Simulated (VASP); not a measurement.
OSZICAR of a VASP run on Al2ZnSe4 (space group I-4):

**OSZICAR**
```
       N       E                     dE             d eps       ncg     rms          rms(c)
DAV:   1     0.186605708477E+03    0.18661E+03   -0.13309E+04   700   0.101E+03
DAV:   2    -0.168479015590E+02   -0.20345E+03   -0.20024E+03   851   0.234E+02
DAV:   3    -0.330785214293E+02   -0.16231E+02   -0.16203E+02   841   0.745E+01
DAV:   4    -0.333245090382E+02   -0.24599E+00   -0.24585E+00   895   0.985E+00
DAV:   5    -0.333274197895E+02   -0.29108E-02   -0.29099E-02   871   0.103E+00    0.845E+00
DAV:   6    -0.324135511552E+02    0.91387E+00   -0.19945E+00  1053   0.317E+01    0.590E+00
DAV:   7    -0.323051766103E+02    0.10837E+00   -0.12711E+00   845   0.564E+00    0.196E+00
DAV:   8    -0.322928407062E+02    0.12336E-01   -0.49820E-02   861   0.161E+00    0.665E-01
DAV:   9    -0.322916373787E+02    0.12033E-02   -0.54294E-03  1016   0.786E-01    0.127E-01
DAV:  10    -0.322916315541E+02    0.58246E-05   -0.44999E-04   836   0.213E-01    0.659E-02
DAV:  11    -0.322916512620E+02   -0.19708E-04   -0.10199E-04   908   0.680E-02    0.212E-02
DAV:  12    -0.322916505976E+02    0.66438E-06   -0.18941E-05   829   0.215E-02    0.114E-02
DAV:  13    -0.322916510212E+02   -0.42361E-06   -0.17139E-06   523   0.177E-02
   1 F= -.32291651E+02 E0= -.32291651E+02  d E =-.270173E-45
```

Problem. Which electronic solver shows in the log?

Solution. It is blocked Davidson (ALGO = Normal, or the opening steps of other solvers). The INCAR had ALGO = Normal.

Problem. Can the final energy be trusted as converged?

Solution. The calculation finished and met its thresholds. It stopped with EDIFF = 1E-6, NELM = 100 (LDA (Ceperley-Alder, Perdew-Zunger) + U (Dudarev), plane waves, VASP's LDA PAW potentials (set 64)).

The structure comes from a computed database's Al2ZnSe4 entry (I-4); how it stands against other phases isn't given here. The cell was not relaxed at this level. The run is one of a series of settings (LDAU = .TRUE., LDAUJ = 0 0 0, LDAUL = -1 2 -1, LDAUTYPE = 2, LDAUU = 0 2.0 0 against the base run), some of them coarse on purpose.
